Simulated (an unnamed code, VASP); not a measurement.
# Si10BC183 (annealed Voronoi polycrystal of C with 5 % Si on C sites (3 grains at the start)): VASP beside the unnamed code, part 2 of 2

One calculation is typed for both programs; each brings its own data sets. How far apart do they land? Of the first pair: The structure shown is the start of the unnamed-code relaxation below; VASP solves that cell, so the two are compared at the walk's first step.

VASP 6.6.1 and the unnamed code.

So far. Step 4 (Differences): The forces differ by 19 meV/Å r.m.s., which is 14.2 % of the r.m.s. force of 0.136 eV/Å (both taken over all components).

## (5) the unnamed code: relaxation, PBE

This run makes the geometry at which the two programs are then compared.

The structure compared here is the end of the unnamed-code relaxation.

This is the run of step 2 again, met here at its other cell.

## (6) VASP: single point, PBE, relaxed atoms in a fixed cell, pair 2

The same cell, functional, mesh and smearing now go to VASP, with its own data sets.

Contents of INCAR:

```
SYSTEM = Si10BC183
PREC = Accurate
ENCUT = 520
EDIFF = 1E-06
NELM = 120
ISMEAR = -1
SIGMA = 0.05
LREAL = Auto
ALGO = Normal
GGA = PE
NBANDS = 523
LORBIT = 11
LWAVE = .FALSE.
LCHARG = .FALSE.
ISIF = 2
LASPH = .TRUE.
GGA_COMPAT = .FALSE.
```

Contents of POSCAR:

```
Si10BC183
1.0
   13.2523500000      0.0000000000      0.0000000000
    0.0000000000     10.4338100000      0.0000000000
    0.0000000000      0.0000000000     11.1460800000
C Si B
183 10 1
Direct
    0.9910600000      0.1980300000      0.5233700000
    0.9131800000      0.5683800000      0.0634600000
[... 8 atom lines left out ...]
    0.5161000000      0.5987800000      0.4523400000
[... 15 atom lines left out ...]
    0.5792600000      0.4961800000      0.4696400000
[... 30 atom lines left out ...]
    0.0880000000      0.7676400000      0.5923900000
    0.1535200000      0.6887200000      0.5311700000
    0.3858000000      0.8141800000      0.5723500000
    0.5032400000      0.0159900000      0.4142800000
    0.5053700000      0.8886900000      0.3434800000
    0.3791200000      0.6008400000      0.6901400000
    0.3680100000      0.5318200000      0.5727100000
    0.1501100000      0.5445400000      0.5507600000
    0.1813200000      0.4493700000      0.4634000000
    0.3982200000      0.6029800000      0.4577500000
    0.3903700000      0.5320900000      0.3412300000
[... 3 atom lines left out ...]
    0.3841200000      0.4003700000      0.3509500000
[... 1 atom line left out ...]
    0.1717200000      0.8766600000      0.3648400000
[... 1 atom line left out ...]
    0.3378000000      0.9352700000      0.2364900000
    0.3994600000      0.8249300000      0.3084100000
    0.4257800000      0.7246600000      0.2120000000
    0.2455500000      0.9997600000      0.2969800000
    0.1309300000      0.8126200000      0.2524900000
    0.4171600000      0.0579300000      0.2160800000
[... 1 atom line left out ...]
    0.2198100000      0.7442000000      0.4309300000
    0.2013100000      0.6427200000      0.3376000000
    0.1953300000      0.5089100000      0.3485000000
[... 1 atom line left out ...]
    0.1806000000      0.6932400000      0.2269300000
[... 1 atom line left out ...]
    0.5729000000      0.9360600000      0.2287400000
    0.4693700000      0.7814400000      0.0976700000
    0.4193600000      0.5915000000      0.2288900000
[... 4 atom lines left out ...]
    0.2803400000      0.8914000000      0.1134300000
[... 42 atom lines left out ...]
    0.3206800000      0.0809300000      0.4902200000
[... 4 atom lines left out ...]
    0.3703900000      0.3996500000      0.5781500000
    0.2381500000      0.0883000000      0.5711500000
[... 1 atom line left out ...]
    0.4802500000      0.5506600000      0.7410100000
[... 6 atom lines left out ...]
    0.1000100000      0.9511800000      0.4445200000
    0.2875800000      0.1213800000      0.3669600000
[... 18 atom lines left out ...]
    0.4252300000      0.8199300000      0.7827700000
[... 2 atom lines left out ...]
    0.6136500000      0.7416200000      0.6172600000
    0.4221000000      0.9371600000      0.6040100000
    0.4372400000      0.9558300000      0.7287000000
    0.1875700000      0.9764500000      0.6452900000
    0.4319900000      0.0426600000      0.5187600000
    0.3902900000      0.7419000000      0.6797900000
    0.1170800000      0.9110200000      0.5751000000
[... 2 atom lines left out ...]
    0.5708100000      0.7628700000      0.4460400000
[... 7 atom lines left out ...]
    0.3500100000      0.7536500000      0.4431400000
```

Contents of KPOINTS:

```
Automatic mesh
0
Gamma
1 1 1
0 0 0
```

PAW data sets: C, Si and B (PBE family, release 64).

Started as:

```bash
export OMP_NUM_THREADS=3
mpirun -np 1 vasp_gam
```

What it wrote:

```text
[... set-up lines as in an earlier step ...]
 entering main loop
       N       E                     dE             d eps       ncg     rms          rms(c)
DAV:   1     0.527607556408E+04    0.52761E+04   -0.45294E+05  1054   0.149E+03
DAV:   2    -0.114989616918E+04   -0.64260E+04   -0.60397E+04  1297   0.337E+02
DAV:   3    -0.168179445131E+04   -0.53190E+03   -0.51534E+03  1284   0.929E+01
DAV:   4    -0.169765344776E+04   -0.15859E+02   -0.15702E+02  1244   0.171E+01
[...]
DAV:  19    -0.160348739422E+04   -0.74322E-05   -0.18748E-05  1220   0.651E-03    0.597E-03
DAV:  20    -0.160348739572E+04   -0.15002E-05   -0.43625E-06  1004   0.307E-03    0.279E-03
DAV:  21    -0.160348739584E+04   -0.11497E-06   -0.83028E-07   748   0.136E-03
   1 F= -.16034874E+04 E0= -.16033964E+04  d E =-.181986E+00
```

OUTCAR, selected parts (step 6):

```text
  FREE ENERGIE OF THE ION-ELECTRON SYSTEM (eV)
  ---------------------------------------------------
  free  energy   TOTEN  =     -1603.4873958393 eV

  energy  without entropy=    -1603.3054100964  energy(sigma->0) =    -1603.39640297
```

The run ends at a pressure of 1.54 GPa, with forces up to 0.085 eV/Å.

## (7) Comparison

Forces on 7 of the 194 atoms, those with the largest forces and the largest differences (eV/Å; atoms numbered as in POSCAR):

| atom | unnamed code x, y, z | VASP x, y, z |
| --- | --- | --- |
| C33 | -0.004, 0.010, -0.003 | -0.021, 0.048, -0.047 |
| C55 | 0.010, -0.006, 0.001 | 0.074, -0.035, 0.023 |
| C60 | -0.012, -0.003, -0.019 | -0.032, -0.017, -0.072 |
| C98 | 0.002, 0.001, -0.005 | 0.069, -0.009, -0.025 |
| C100 | 0.002, 0.006, 0.005 | -0.038, 0.066, -0.013 |
| C103 | 0.000, -0.003, 0.000 | -0.014, -0.072, -0.002 |
| C124 | 0.004, -0.001, 0.001 | 0.064, -0.022, 0.014 |

The forces differ by 19 meV/Å r.m.s., where the r.m.s. force is 0.007 eV/Å in the unnamed code and 0.021 eV/Å in VASP: the atoms lie near their places of rest in the unnamed code, so a percentage would say little (all taken over all components).

## (8) What came out

```
r.m.s. force difference (single point, PBE, start cell, pair 1)                    : 19 meV/Å
r.m.s. force difference (single point, PBE, relaxed atoms in a fixed cell, pair 2) : 19 meV/Å
```

**Reading.** The r.m.s. force difference is 19 meV/Å (single point, PBE, relaxed atoms in a fixed cell, pair 2), beyond the 12 meV/Å picked in this series as the mark of a large difference. What causes the difference of the single point, PBE, start cell, pair 1 pair stays open here. What causes the difference of the single point, PBE, relaxed atoms in a fixed cell, pair 2 pair stays open here. Such differences can come from data sets, numerical settings and the points named under the comparisons, not from the functional's error against experiment.

[Lines on the potential files, build, host, timing and source positions are cut from VASP's logs without a mark.]

[Logs are printed without paths, hosts, clocks, repeated set-up lines and the standing remarks that a program may print on its own settings, such as how far it seeks lower states.]

[Hosts, paths, dates, database ids (printed as entryN), source tags and the programs' standing remarks are cut or masked in the printed files.]

[VASP runs that did not converge can be left out without a line of their own.]
